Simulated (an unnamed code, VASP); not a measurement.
# InAsH2 (InAs wire along [110], 8 atoms a period, H-terminated) in two plane-wave programs, part 2 of 2

One calculation is typed for both programs; each brings its own data sets. How far apart do they land? Of the first pair: The structure shown is the start of the unnamed-code relaxation below; VASP solves that cell, so the two are compared at the walk's first step.

VASP 6.6.1 and the unnamed code.

So far: The structure; the unnamed code: relaxation, PBE.

### Step 3. VASP: single point, PBE, start cell, pair 1

Level of this step: PBE; plane waves and PAW (As, H, In_d) (VASP).

The same cell, functional, mesh and smearing now go to VASP, with its own data sets.

Lines of VASP's logs that name or quote its potential files are left out.

The input, INCAR:

```
SYSTEM = InAsH2
PREC = Accurate
ENCUT = 400
EDIFF = 1E-06
NELM = 120
ISMEAR = -1
SIGMA = 0.05
LREAL = .FALSE.
ALGO = Normal
GGA = PE
NBANDS = 56
LORBIT = 11
LWAVE = .FALSE.
LCHARG = .FALSE.
ISIF = 2
LASPH = .TRUE.
GGA_COMPAT = .FALSE.
EFERMI = MIDGAP
KPAR = 4
```

The input, POSCAR:

```
InAsH2
1.0
   16.4600000000      0.0000000000      0.0000000000
    0.0000000000     14.0840000000      0.0000000000
    0.0000000000      0.0000000000      4.3769910000
As H In
4 8 4
Direct
    0.3630123329      0.5000000000      0.0000000000
    0.7390755164      0.5000000000      0.0000000000
    0.5510439247      0.6553887390      0.5000000000
    0.5510439247      0.3446112610      0.5000000000
    0.3945929526      0.7585812979      0.0000000000
    0.7934432564      0.5898587049      0.0000000000
    0.7934432564      0.4101412951      0.0000000000
    0.2065613609      0.6031925589      0.5000000000
    0.2065613609      0.3968074411      0.5000000000
    0.6054116646      0.7452474439      0.5000000000
    0.6054116646      0.2547525561      0.5000000000
    0.3945929526      0.2414187021      0.0000000000
    0.4570281288      0.6553887390      0.0000000000
    0.4570281288      0.3446112610      0.0000000000
    0.2689965371      0.5000000000      0.5000000000
    0.6450597205      0.5000000000      0.5000000000
```

The input, KPOINTS:

```
Automatic mesh
0
Gamma
1 1 19
0 0 0
```

PAW data sets: As, H and In_d (PBE family, release 64).

Command:

```console
mpirun -np 4 vasp_std
```

Numbers of over 12 decimals in the logs are rounded to 6 here.

The program printed:

```text
[banner, memory and clock lines left out]
running    4 mpi-ranks, on    1 nodes
 distrk:  each k-point on    1 cores,    4 groups
 distr:  one band on    1 cores,    1 groups

 POSCAR found type information on POSCAR AsH In
 POSCAR found :  3 types and      16 ions
 LDA part: xc-table for (Slater+PW92), standard interpolation
 POSCAR, INCAR and KPOINTS ok, starting setup
 FFT: planning ... GRIDC
 FFT: planning ... GRID_SOFT
 FFT: planning ... GRID
 WAVECAR not read
 entering main loop
       N       E                     dE             d eps       ncg     rms          rms(c)
DAV:   1     0.512085428975E+03    0.51209E+03   -0.26615E+04  1360   0.894E+02
DAV:   2    -0.167388806830E+01   -0.51376E+03   -0.50206E+03  1336   0.254E+02
DAV:   3    -0.545487612540E+02   -0.52875E+02   -0.52525E+02  1400   0.109E+02
DAV:   4    -0.569152067310E+02   -0.23664E+01   -0.23593E+01  1344   0.274E+01
DAV:   5    -0.570182947851E+02   -0.10309E+00   -0.10305E+00  1568   0.462E+00    0.121E+01
DAV:   6    -0.544909530283E+02    0.25273E+01   -0.17226E+00  1736   0.158E+01    0.666E+00
DAV:   7    -0.537974363165E+02    0.69352E+00   -0.37460E+00  1672   0.995E+00    0.204E+00
DAV:   8    -0.537701779554E+02    0.27258E-01   -0.71137E-01  1536   0.539E+00    0.145E+00
DAV:   9    -0.537548758899E+02    0.15302E-01   -0.33624E-02  1616   0.156E+00    0.983E-01
DAV:  10    -0.537278412491E+02    0.27035E-01   -0.30694E-02  1736   0.110E+00    0.356E-01
DAV:  11    -0.537256109671E+02    0.22303E-02   -0.13857E-02  1656   0.542E-01    0.275E-01
DAV:  12    -0.537266701959E+02   -0.10592E-02   -0.20899E-03  1568   0.187E-01    0.147E-01
DAV:  13    -0.537274320285E+02   -0.76183E-03   -0.11517E-03  1448   0.137E-01    0.110E-01
DAV:  14    -0.537289090160E+02   -0.14770E-02   -0.10779E-03  1408   0.198E-01    0.854E-02
[...]
DAV:  19    -0.537311613018E+02   -0.87494E-04   -0.51754E-06  1120   0.924E-03    0.826E-03
DAV:  20    -0.537313081078E+02   -0.14681E-03   -0.79648E-06  1112   0.861E-03    0.690E-03
DAV:  21    -0.537313643593E+02   -0.56252E-04   -0.27307E-06  1120   0.751E-03    0.618E-03
DAV:  22    -0.537313935396E+02   -0.29180E-04   -0.20510E-06  1112   0.426E-03    0.788E-04
DAV:  23    -0.537314023732E+02   -0.88336E-05   -0.71450E-07  1032   0.230E-03    0.146E-03
DAV:  24    -0.537314049340E+02   -0.25608E-05   -0.17949E-07   968   0.162E-03    0.575E-04
DAV:  25    -0.537314062372E+02   -0.13032E-05   -0.12946E-07   896   0.111E-03    0.497E-04
DAV:  26    -0.537314066585E+02   -0.42134E-06   -0.38038E-08   936   0.934E-04
   1 F= -.53731407E+02 E0= -.53731405E+02  d E =-.407863E-05
```

Parts of OUTCAR (step 3):

```text
ion  position               nearest neighbor table
   1  0.363  0.500  0.000-  13 2.68  14 2.68  15 2.68  15 2.68
   2  0.739  0.500  0.000-   6 1.55   7 1.55  16 2.68  16 2.68
   3  0.551  0.655  0.500-  10 1.55  16 2.68  13 2.68  13 2.68
   4  0.551  0.345  0.500-  11 1.55  16 2.68  14 2.68  14 2.68
   5  0.395  0.759  0.000-  13 1.78
   6  0.793  0.590  0.000-   2 1.55
   7  0.793  0.410  0.000-   2 1.55
   8  0.207  0.603  0.500-  15 1.78
   9  0.207  0.397  0.500-  15 1.78
  10  0.605  0.745  0.500-   3 1.55
  11  0.605  0.255  0.500-   4 1.55
  12  0.395  0.241  0.000-  14 1.78
  13  0.457  0.655  0.000-   5 1.78   1 2.68   3 2.68   3 2.68
  14  0.457  0.345  0.000-  12 1.78   1 2.68   4 2.68   4 2.68
  15  0.269  0.500  0.500-   8 1.78   9 1.78   1 2.68   1 2.68
  16  0.645  0.500  0.500-   3 2.68   4 2.68   2 2.68   2 2.68

  LATTYP: Found a simple orthorhombic cell.
 ALAT       =     4.3769910000
 B/A-ratio  =     3.2177356545
 C/A-ratio  =     3.7605743306

 Subroutine GETGRP returns: Found  4 space group operations
 (whereof  4 operations were pure point group operations)

The static configuration has the point symmetry C_2v.

 Found     10 irreducible k-points:

   k-points           NKPTS =     10   k-points in BZ     NKDIM =     10   number of bands    NBANDS=     56

   dimension x,y,z NGX =   108 NGY =   96 NGZ =   30
   dimension x,y,z NGXF=   216 NGYF=  192 NGZF=   60

   ENCUT  =  400.0 eV  29.40 Ry    5.42 a.u.  26.84 22.97  7.14*2*pi/ulx,y,z

   NELECT =      80.0000    total number of electrons

 k-points in reciprocal lattice and weights: Automatic mesh
   0.00000000  0.00000000  0.00000000       0.053
   0.00000000  0.00000000  0.05263158       0.105
   0.00000000  0.00000000  0.10526316       0.105
   0.00000000  0.00000000  0.15789474       0.105
   0.00000000  0.00000000  0.21052632       0.105
   0.00000000  0.00000000  0.26315789       0.105
   0.00000000  0.00000000  0.31578947       0.105
   0.00000000  0.00000000  0.36842105       0.105
   0.00000000  0.00000000  0.42105263       0.105
   0.00000000  0.00000000  0.47368421       0.105

 average (electrostatic) potential at core
       1 -56.1240       2 -58.3423       3 -57.3010       4 -57.3010       5 -37.9032
       6 -41.3185       7 -41.3185       8 -36.9924       9 -36.9924      10 -40.3819
      11 -40.3819      12 -37.9032      13-103.3759      14-103.3759      15-102.3702
      16-104.5485

 E-fermi :  -2.3198

 k-point     1 :       0.0000    0.0000    0.0000
  band No.  band energies     occupation
    ...
     36      -4.0187      2.00000
     37      -3.9074      2.00000
     38      -3.6457      2.00000
     39      -3.2899      2.00000
     40      -2.8505      1.99995
     41      -1.7909      0.00005
     42      -1.0617      0.00000
     43      -1.0536      0.00000
     44      -0.3568      0.00000
     45      -0.0320      0.00000
    ...

 k-point     2 :       0.0000    0.0000    0.0526
  band No.  band energies     occupation
    ...
     36      -4.1162      2.00000
     37      -3.9605      2.00000
     38      -3.6240      2.00000
     39      -3.2823      2.00000
     40      -2.9454      1.99999
     41      -1.6890      0.00001
     42      -0.9602      0.00000
     43      -0.9418      0.00000
     44      -0.2717      0.00000
     45       0.0131      0.00000
    ...

 k-point     3 :       0.0000    0.0000    0.1053
  band No.  band energies     occupation
    ...
     36      -4.2635      2.00000
     37      -3.9959      2.00000
     38      -3.6488      2.00000
     39      -3.2742      2.00000
     40      -3.1404      2.00000
     41      -1.4536      0.00000
     42      -0.7099      0.00000
     43      -0.6785      0.00000
     44      -0.1384      0.00000
     45       0.1170      0.00000
    ...

  Total       -2.4837964     -5.9083603      2.8119082      0.0000000      0.0000000      0.0000000
  in kB       -3.9218870     -9.3292354      4.4399719      0.0000000      0.0000000      0.0000000
  external PRESSURE =      -2.9370502 kB  Pullay stress =       0.0000000 kB

  energy-cutoff  :      400.00
  volume of cell :     1014.69
      direct lattice vectors                 reciprocal lattice vectors
    16.460000000  0.000000000  0.000000000     0.060753341  0.000000000  0.000000000
     0.000000000 14.084000000  0.000000000     0.000000000  0.071002556  0.000000000
     0.000000000  0.000000000  4.376991000     0.000000000  0.000000000  0.228467456

 POSITION                                       TOTAL-FORCE (eV/Angst)
 -----------------------------------------------------------------------------------
      5.97518      7.04200      0.00000         0.914686     -0.000000      0.000000
     12.16518      7.04200      0.00000        -0.040692     -0.000000      0.000000
      9.07018      9.23050      2.18850         0.352444     -0.162854      0.000000
      9.07018      4.85350      2.18850         0.352444      0.162854      0.000000
      6.49500     10.68386      0.00000         0.383798     -0.181919      0.000000
     13.06008      8.30757      0.00000         0.107709     -0.638764     -0.000000
     13.06008      5.77643      0.00000         0.107709      0.638764      0.000000
      3.40000      8.49536      2.18850         0.374731     -0.065668      0.000000
      3.40000      5.58864      2.18850         0.374731      0.065668     -0.000000
      9.96508     10.49606      2.18850        -0.025644     -0.335220     -0.000000
      9.96508      3.58794      2.18850        -0.025644      0.335220      0.000000
      6.49500      3.40014      0.00000         0.383798      0.181919      0.000000
      7.52268      9.23050      0.00000        -0.985498      0.146020      0.000000
      7.52268      4.85350      0.00000        -0.985498     -0.146020      0.000000
      4.42768      7.04200      2.18850        -0.914642     -0.000000      0.000000
     10.61768      7.04200      2.18850        -0.374433     -0.000000      0.000000
 -----------------------------------------------------------------------------------
    total drift:                                0.000518     -0.000000     -0.000004

  FREE ENERGIE OF THE ION-ELECTRON SYSTEM (eV)
  ---------------------------------------------------
  free  energy   TOTEN  =       -53.7314066585 eV

  energy  without entropy=      -53.7314025799  energy(sigma->0) =      -53.73140462

 total charge
# of ion       s       p       d       tot
------------------------------------------
    1        1.216   1.529   0.018   2.764
    2        1.196   1.605   0.047   2.848
    3        1.211   1.564   0.033   2.808
    4        1.211   1.564   0.033   2.808
    5        0.498   0.006   0.000   0.504
    6        0.515   0.015   0.000   0.531
    7        0.515   0.015   0.000   0.531
    8        0.505   0.006   0.000   0.511
    9        0.505   0.006   0.000   0.511
   10        0.520   0.015   0.000   0.536
   11        0.520   0.015   0.000   0.536
   12        0.498   0.006   0.000   0.504
   13        0.845   0.733   9.877  11.455
   14        0.845   0.733   9.877  11.455
   15        0.835   0.788   9.878  11.501
   16        0.847   0.685   9.876  11.408
--------------------------------------------------
tot         12.282   9.287  39.640  61.209

[... 3 further parts left out ...]
```

### Step 4. Differences

Known differences besides the potentials themselves: the data sets hold 120 valence electrons in the unnamed code (on its default PAW (the set named soft_2) files) and 80 in VASP; the cutoff is 420 eV in the unnamed code and 400 eV in VASP. Total energies have different zeros and are not compared.

Forces on 10 of the 16 atoms, those with the largest forces and the largest differences (eV/Å; atoms numbered as in POSCAR):

```
atom        unnamed x, y, z           VASP x, y, z
 As1    0.911, 0.000, 0.000    0.915, 0.000, 0.000
 As2    0.043, 0.000, 0.000   -0.041, 0.000, 0.000
  H6   0.063, -0.698, 0.000   0.108, -0.639, 0.000
  H7    0.063, 0.698, 0.000    0.108, 0.639, 0.000
 H10  -0.069, -0.397, 0.000  -0.026, -0.335, 0.000
 H11   -0.069, 0.397, 0.000   -0.026, 0.335, 0.000
 H12    0.382, 0.183, 0.000    0.384, 0.182, 0.000
In13   -0.979, 0.136, 0.000   -0.985, 0.146, 0.000
In14  -0.979, -0.136, 0.000  -0.985, -0.146, 0.000
In15   -0.899, 0.000, 0.000   -0.915, 0.000, 0.000
```

The forces differ by 29 meV/Å r.m.s., which is 8.3 % of the r.m.s. force of 0.348 eV/Å (both taken over all components).

### Step 5. Other set-ups

Further runs change the set-up of one program: the unnamed code's method, potentials or start, or VASP's data sets, cutoff or form of LDA. The table gives that difference for each run.

```
                                                            run  r.m.s. force difference (meV/Å)
                                                       as above                               29
VASP with the data sets As_d, H and In_d and a cutoff of 520 eV                               14
```

### Step 6. The unnamed code: relaxation, PBE

This run makes the geometry at which the two programs are then compared. The cell compared in this pair holds 1039.92 Å³, against 1014.69 Å³ for the pair before.

The structure compared here is the end of the unnamed-code relaxation.

This is the run of step 2 again, met here at its other cell.

### Step 7. VASP: single point, PBE, cell relaxed in part, pair 2

The same cell, functional, mesh and smearing now go to VASP, with its own data sets.

INCAR, as its differences from that of step 3:

```diff
@@ -2,3 +2,3 @@
 PREC = Accurate
-ENCUT = 400
+ENCUT = 500
 EDIFF = 1E-06
```

The input, POSCAR:

```
InAsH2
1.0
   16.4600000000      0.0000000000      0.0000000000
    0.0000000000     14.0840000000      0.0000000000
    0.0000000000      0.0000000000      4.4858407023
As H In
4 8 4
Direct
    0.3634912312      0.5000000000      0.0000000000
    0.7310161750      0.5000000000      0.0000000000
    0.5443470535      0.6493084023      0.5000000000
    0.5443470535      0.3506915977      0.5000000000
    0.4053312082      0.7684189140      0.0000000000
    0.7920653347      0.5808758164      0.0000000000
    0.7920653347      0.4191241836      0.0000000000
    0.2207735969      0.6108084115      0.5000000000
    0.2207735969      0.3891915885      0.5000000000
    0.6043752162      0.7320082476      0.5000000000
    0.6043752162      0.2679917524      0.5000000000
    0.4053312082      0.2315810860      0.0000000000
    0.4493384522      0.6562351678      0.0000000000
    0.4493384522      0.3437648322      0.0000000000
    0.2674038588      0.5000000000      0.5000000000
    0.6379340256      0.5000000000      0.5000000000
```

KPOINTS is that of step 3.

Command:

```console
mpirun -np 4 vasp_std
```

The program printed:

```text
[... set-up lines as in an earlier step ...]
 entering main loop
       N       E                     dE             d eps       ncg     rms          rms(c)
DAV:   1     0.556778347142E+03    0.55678E+03   -0.29005E+04  1336   0.105E+03
DAV:   2     0.605124486127E+01   -0.55073E+03   -0.53614E+03  1320   0.262E+02
DAV:   3    -0.543473972526E+02   -0.60399E+02   -0.59977E+02  1400   0.116E+02
DAV:   4    -0.572632918552E+02   -0.29159E+01   -0.29049E+01  1376   0.300E+01
[...]
DAV:  23    -0.541809248430E+02   -0.34002E-05   -0.16469E-07   960   0.145E-03    0.826E-04
DAV:  24    -0.541809291097E+02   -0.42667E-05   -0.31546E-07   856   0.201E-03    0.712E-04
DAV:  25    -0.541809298987E+02   -0.78896E-06   -0.10234E-07   936   0.143E-03
   1 F= -.54180930E+02 E0= -.54180930E+02  d E =-.647836E-06
```

Parts of OUTCAR (step 7):

```text
  Total        0.0337104      0.2396006      0.0094856      0.0000000      0.0000000      0.0000000
  in kB        0.0519368      0.3691466      0.0146142      0.0000000      0.0000000      0.0000000
  external PRESSURE =       0.1452326 kB  Pullay stress =       0.0000000 kB

 POSITION                                       TOTAL-FORCE (eV/Angst)
 -----------------------------------------------------------------------------------
      5.98307      7.04200      0.00000        -0.002864      0.000000      0.000000
     12.03253      7.04200      0.00000        -0.119051      0.000000      0.000000
      8.95995      9.14486      2.24292        -0.043185     -0.049001     -0.000000
      8.95995      4.93914      2.24292        -0.043185      0.049001      0.000000
      6.67175     10.82241      0.00000         0.004727     -0.012937      0.000000
     13.03740      8.18105      0.00000         0.063881      0.071001      0.000000
     13.03740      5.90295      0.00000         0.063881     -0.071001      0.000000
      3.63393      8.60263      2.24292         0.004808     -0.006245      0.000000
      3.63393      5.48137      2.24292         0.004808      0.006245      0.000000
      9.94802     10.30960      2.24292         0.043429      0.059918      0.000000
      9.94802      3.77440      2.24292         0.043429     -0.059918      0.000000
      6.67175      3.26159      0.00000         0.004727      0.012937      0.000000
      7.39611      9.24242      0.00000        -0.011310      0.025468      0.000000
      7.39611      4.84158      0.00000        -0.011310     -0.025468     -0.000000
      4.40147      7.04200      2.24292        -0.024702      0.000000      0.000000
     10.50039      7.04200      2.24292         0.021917      0.000000      0.000000
 -----------------------------------------------------------------------------------
    total drift:                                0.000810      0.000000     -0.000002

  FREE ENERGIE OF THE ION-ELECTRON SYSTEM (eV)
  ---------------------------------------------------
  free  energy   TOTEN  =       -54.1809298987 eV

  energy  without entropy=      -54.1809292508  energy(sigma->0) =      -54.18092957

[... 1 part as in an earlier step ...]

[... 2 further parts left out ...]
[key lines of the parts left out:]
E-fermi :  -2.3138
```

### Step 8. Side by side

What differs besides the data sets and the points named for the pairs above, as far as they apply: the data sets hold 120 valence electrons in the unnamed code (on its default PAW (the set named soft_2) files) and 80 in VASP; the cutoff is 420 eV in the unnamed code and 500 eV in VASP; the unnamed code's pressure holds a Pulay correction, VASP's none. Total energies have different zeros and are not compared.

Both answers:

```
              quantity  unnamed  VASP  difference
        pressure (GPa)    0.01   0.01       -0.01
gap on the k mesh (eV)   1.278  1.275      +0.003
```

Forces on 7 of the 16 atoms, those with the largest forces and the largest differences (eV/Å; atoms numbered as in POSCAR):

```
atom        unnamed x, y, z           VASP x, y, z
 As2   -0.012, 0.000, 0.000   -0.119, 0.000, 0.000
 As3    0.007, 0.007, 0.000  -0.043, -0.049, 0.000
 As4   0.007, -0.007, 0.000   -0.043, 0.049, 0.000
  H6    0.007, 0.010, 0.000    0.064, 0.071, 0.000
  H7   0.007, -0.010, 0.000   0.064, -0.071, 0.000
 H10  -0.008, -0.002, 0.000    0.043, 0.060, 0.000
 H11   -0.008, 0.002, 0.000   0.043, -0.060, 0.000
```

The forces differ by 33 meV/Å r.m.s., where the r.m.s. force is 0.005 eV/Å in the unnamed code and 0.034 eV/Å in VASP: the atoms lie near their places of rest in the unnamed code, so a percentage would say little (all taken over all components). A gap on the mesh is an upper bound, since the band edges may lie between its points.

### Step 9. Summary of results

| Quantity | Value |
| --- | --- |
| r.m.s. force difference (single point, PBE, start cell, pair 1) | 8.3 % of the r.m.s. force |
| r.m.s. force difference (single point, PBE, cell relaxed in part, pair 2) | 33 meV/Å |

In words: The r.m.s. force difference is 8.3 % of the r.m.s. force (single point, PBE, start cell, pair 1), beyond the 3 % picked in this series as the mark of a large difference. The data sets hold unlike numbers of valence electrons (120 in the unnamed code and 80 in VASP), so part of the differences may come from the potentials. Single point, PBE, start cell, pair 1, VASP with the data sets As_d, H and In_d and a cutoff of 520 eV: r.m.s. force difference goes from 29 to 14 meV/Å. What causes the difference of the single point, PBE, cell relaxed in part, pair 2 pair stays open here. How closely two codes agree says nothing of how well the functional describes the real material.

[Lines on the potential files, build, host, timing and source positions are cut from VASP's logs without a mark.]

[Logs are printed without paths, hosts, clocks, repeated set-up lines and the standing remarks that a program may print on its own settings, such as how far it seeks lower states.]

[Hosts, paths, dates, database ids (printed as entryN), source tags and the programs' standing remarks are cut or masked in the printed files.]

[VASP runs that did not converge can be left out without a line of their own.]
